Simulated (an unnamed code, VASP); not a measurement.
**WO2: VASP beside the unnamed code**

One calculation is typed for both programs; each brings its own data sets. How far apart do they land? The cell is taken from a series of runs on this material, whose earlier steps may have relaxed, scaled, displaced or heated it; both programs get it as it stands.

Method: plane waves, with VASP 6.6.1 beside it; LDA, in the unnamed code.

## 1. Set-up

The cell holds 3 atoms: 1 W and 2 O. Its edges and angles: a = 2.855 Å, b = 2.919 Å, c = 28.308 Å, α = 90.0°, β = 90.0°, γ = 119.3°. Vacuum lies along c.

## 2. The unnamed code: zone-centre phonons, LDA, pair 1

The unnamed code runs on its PAW soft_1 files.

Second derivatives magnify differences that forces hide, and they need a tight electronic threshold.

Input file input.yaml:

```yaml
crystal:
  lattice:
    - [2.8545574223, 0.0, 0.0]
    - [-1.4272787112, 2.5462828215, 0.0]
    - [0.0, 0.0, 28.308]
  atoms:
    - { symbol: W, position: [0.0, 0.0, 0.3532570298] }
    - { symbol: O, position: [0.3261709954, 0.6523419908, 0.3941966944] }
    - { symbol: O, position: [0.6738290046, 0.3476580092, 0.3123173652] }
  periodic: [true, true, false]
kpoints:
  mp_grid: { grid: [18, 18, 1] }
hamiltonian:
  xc: lda
  pseudopotentials: { kind: paw, paw: { folder: soft_1 }, xc_functional: pbe }
scf:
  occupations: { method: methfessel_paxton, width: 0.2 }
output:
  eigenvalues: true
phonons:
  method: dfpt
```

Launch:

```sh
dft run input.yaml --threads 4 --pin off --max-ram 16384MiB --backend cpu --events-out ev --progress --plain --runs-dir out
```

Numbers of over 12 decimals in the logs are rounded to 6 here.

Log:

```text
Warning: crystal.symmetry: narrowed to the stabiliser of the run's FFT grids — unitary ops 4 → 2. A phonons.method: dfpt run fills in the rows of the dynamical matrix that it does not solve by its symmetry operations, which is exact only for operations that map its FFT grids onto themselves: filled in by any other, the frequencies could depend on the order in which like atoms are typed, or, by more than the grids' own error, on where the crystal sits among the grids' points. Excluded: 2 operations. The run can therefore solve more perturbations, solve them on more k-points, or both, and cost more. [rest of the remark cut]
Engine: dft, x86_64-unknown-linux-gnu
Pseudopotentials: kind: paw
Pseudopotential: W, paw, valence charge 14, recommended cutoff 420 eV (normal), soft_1/W.paw
Pseudopotential: O, paw, valence charge 6, recommended cutoff 420 eV (normal), soft_1/O.paw
Functional definition: SPW92
  exchange = slater_x
  correlation = pw_c
Crystal: 3 atoms, lattice volume = 205.757 Å³
Basis set: ecut = 420 eV, 4011 PW (Γ), exchange–correlation on 40×40×384 points (8 copies of the dense FFT grid, shifted against one another)
Bands: 17, of which v1, the nominal top of the filled ones, is band 13 counted from 1 (12 counted from 0)
Symmetry: 4 space group operations
k-points: 91 of 324 (irreducible under 2 space group operations, time reversal used)
Non-local potential: W, projectors of the file, l = 0: 3, l = 1: 2, l = 2: 2, l = 3: 1
Non-local potential: O, projectors of the file, l = 0: 2, l = 1: 2, l = 2: 1
PAW form: soft (Blöchl's): semilocal exchange-correlation on the pseudo side does not see the compensation charge
PAW frozen core: W, regenerated for the run's functional, and the local potential with it (the file was generated under x = pbe(κ = 0.804, μ = 0.219515), c = pbe(β = 0.066725))
PAW frozen core: O, regenerated for the run's functional, and the local potential with it (the file was generated under x = pbe(κ = 0.804, μ = 0.219515), c = pbe(β = 0.066725))
PAW one-centre angular grid: W, 590 points (default); XC on 64 Gauss nodes
PAW one-centre angular grid: O, 110 points (default); XC on 64 Gauss nodes
Initial density: superposition of atomic densities (neutral atoms: chi_scale 0, normalization atom)
Initial wavefunctions: pseudopotential atomic-orbital guess
Functional: x = slater, c = lda
SCF iter   1: F=—  HF=-11243.364815 eV  |F-HF|=—  |Δ(HF+E_count)|=         —  Δρ=6.74e-2  dr2=1.01e1  ethr=3.10e-3  ⟨swp⟩=11.4  Hψ=13251  notcnv=0
preconditioner: auto → LDOS  [metal: Δε(μ)=0.042 eV  Ē_g=13.268 eV  σ=0.200 eV  W_gap=0.18  n_scr=16 (ndim 8)  ℏωp=11.0 eV  f_vac=0.801  D(μ)=1.38/eV (n_scr^D=8)  β→1.0]
SCF iter   2: F=—  HF=-11241.429738 eV  |F-HF|=—  |Δ(HF+E_count)|=    1.94e0  S|Δr|=    0.00e0  Δρ=3.93e-2  dr2=1.74e0  ethr=3.10e-3  ⟨swp⟩=4.9  Hψ=5953  notcnv=0
SCF iter   3: F=—  HF=-11240.984646 eV  |F-HF|=—  |Δ(HF+E_count)|=   4.45e-1  S|Δr|=    0.00e0  Δρ=9.25e-3  dr2=1.63e-1  ethr=3.10e-3  ⟨swp⟩=4.5  Hψ=5161  notcnv=0
SCF iter   4: F=—  HF=-11240.949616 eV  |F-HF|=—  |Δ(HF+E_count)|=   3.50e-2  S|Δr|=    0.00e0  Δρ=1.56e-3  dr2=4.18e-3  ethr=6.27e-4  ⟨swp⟩=3.3  Hψ=3243  notcnv=0
SCF iter   5: F=—  HF=-11240.949915 eV  |F-HF|=—  |Δ(HF+E_count)|=   2.99e-4  S|Δr|=    0.00e0  Δρ=2.11e-4  dr2=7.37e-5  ethr=1.61e-5  ⟨swp⟩=3.4  Hψ=3825  notcnv=0
SCF iter   6: F=—  HF=-11240.950006 eV  |F-HF|=—  |Δ(HF+E_count)|=   9.14e-5  S|Δr|=    0.00e0  Δρ=3.38e-5  dr2=2.50e-6  ethr=2.84e-7  ⟨swp⟩=4.0  Hψ=3782  notcnv=0
SCF iter   7: F=—  HF=-11240.950104 eV  |F-HF|=—  |Δ(HF+E_count)|=   9.78e-5  S|Δr|=    0.00e0  Δρ=9.54e-6  dr2=1.44e-7  ethr=9.60e-9  ⟨swp⟩=3.5  Hψ=3528  notcnv=0
SCF iter   8: F=—  HF=-11240.950105 eV  |F-HF|=—  |Δ(HF+E_count)|=   9.14e-7  S|Δr|=    0.00e0  Δρ=2.23e-6  dr2=6.35e-9  ethr=5.55e-10  ⟨swp⟩=3.9  Hψ=3708  notcnv=0
SCF iter   9: F=—  HF=-11240.950105 eV  |F-HF|=—  |Δ(HF+E_count)|=   1.02e-7  S|Δr|=    0.00e0  Δρ=4.71e-7  dr2=5.19e-10  ethr=2.44e-11  ⟨swp⟩=3.6  Hψ=3849  notcnv=0
SCF iter  10: F=-11240.950105 eV  HF=-11240.950105 eV  |F-HF|=1.40e-10  |Δ(HF+E_count)|=   2.39e-8  S|Δr|=    0.00e0  Δρ=7.29e-8  dr2=7.59e-12  ethr=1.00e-12  ⟨swp⟩=15.1  Hψ=16519  notcnv=0
SCF 1 converged in 10 iterations: F = -11240.950105 eV  dr2 = 7.59e-12
  greatest PAW one-centre occupation: 0.999 electrons in one spin orbital (limit 2), on the W atom at site 0 (counted from 0), in its partial waves of l = 0
DFPT response loops at Γ: preconditioner auto → none (partly filled bands, converged f_vac=0.813); β = 0.50; Broyden in place of MSR1
SCF converged after 10 iterations
Stability not checked: this state was not tested for a lower state beside it, because cold or Methfessel-Paxton smearing, or corrected tetrahedra, fill the levels in a way that the test cannot read (fill_not_monotonic; see scf.lower_state_search)
Free energy (F): -11240.950105 eV
Harris-Foulkes:  -11240.950105 eV  (|F-HF|=1.40e-10)
Internal energy: -11240.950895 eV  (E = F + TS)
E sigma→0 (E₀):  -11240.950303 eV
Entropy (-TS):   0.000790 eV (0.263 meV/atom)
Fermi energy:    -6.116935 eV
--- Per-component energies (eV) ---
  E_band       = -702.093653
  E_kinetic    = 756.208338
  E_local      = -51990.712421  (includes V_loc(G=0)·N_el)
  E_nonlocal   = 89.181778
  E_hartree    = 25554.267934
  E_xc         = -405.150646
  E_vxc        = -410.546808  (∫ρ·V_xc dr)
  E_paw        = -8627.063237  (= ΣΔE_a)
  E_vpaw       = -254.762349  (= ΣTr[D̂ρ^β])
  E_aug_tail   = 0.001763  (compensation charges beyond the density's cutoff)
  E_ewald      = 23381.838504
  E_core_change = 0.477092  (= ΣΔE_core)
  E_smearing   = 0.000790  (= −TS)
  E_closure    = -0.000000  (closes the sum)
  Σ components = -11240.950105   (vs F -11240.950105, Δ=0.00e0)
--- Band table (eV; the first three rows and the last of 91) ---
  k-point 0: bands = [... 9 lower, -10.5392, -9.8316, -9.6837, -6.9850, -6.3608, -5.2280, -2.6035, -1.5818]
  k-point 1: bands = [... 9 lower, -10.4618, -10.0659, -9.7703, -6.9594, -6.2521, -5.2112, -2.4656, -1.5661]
  k-point 2: bands = [... 9 lower, -10.7047, -10.2205, -9.9845, -6.9554, -5.9695, -5.1512, -2.2286, -1.6310]
  k-point 90: bands = [... 9 lower, -12.0760, -11.4454, -10.4221, -6.1578, -5.6449, -3.3587, -1.0872, -0.5306]
--- Phonons (Γ-DFPT): 9 representative perturbations + reference, on 91 of 324 k-points (Σ response iterations 44) ---
  ASR residual: 1.279e-4 → 0.000e0 eV/Å²; symmetrization residual: 7.009e-6 eV/Å²
  The last average, over the group as it would stand without the narrowing to the FFT grids, took up to 1.366e-6 eV/Å² of the zone centre's force constants
  ASR residual per site (eV/Å²): 1.28e-4 2.53e-5 2.55e-5
  Γ frequencies (cm⁻¹): 0.00 0.00 0.00 342.25 348.46 403.22 414.15 566.93 615.36
  non-analytic LO–TO correction: not included (Born effective charges unavailable; polar crystals: no LO–TO splitting at Γ)
```

Wall time 26 s (4 threads of AMD EPYC 9R45 (Zen 5), shared host); peak memory 1.2 GiB.

The column dr2 measures how far the density is from self-consistency, as an energy; F and HF (Harris–Foulkes) agree once it is small.

(Part 1 of 3 ends here.)

[Lines on the potential files, build, host, timing and source positions are cut from VASP's logs without a mark.]

[Logs are printed without paths, hosts, clocks, repeated set-up lines and the standing remarks that a program may print on its own settings, such as how far it seeks lower states.]

[Hosts, paths, dates, database ids (printed as entryN), source tags and the programs' standing remarks are cut or masked in the printed files.]

[VASP runs that did not converge can be left out without a line of their own.]
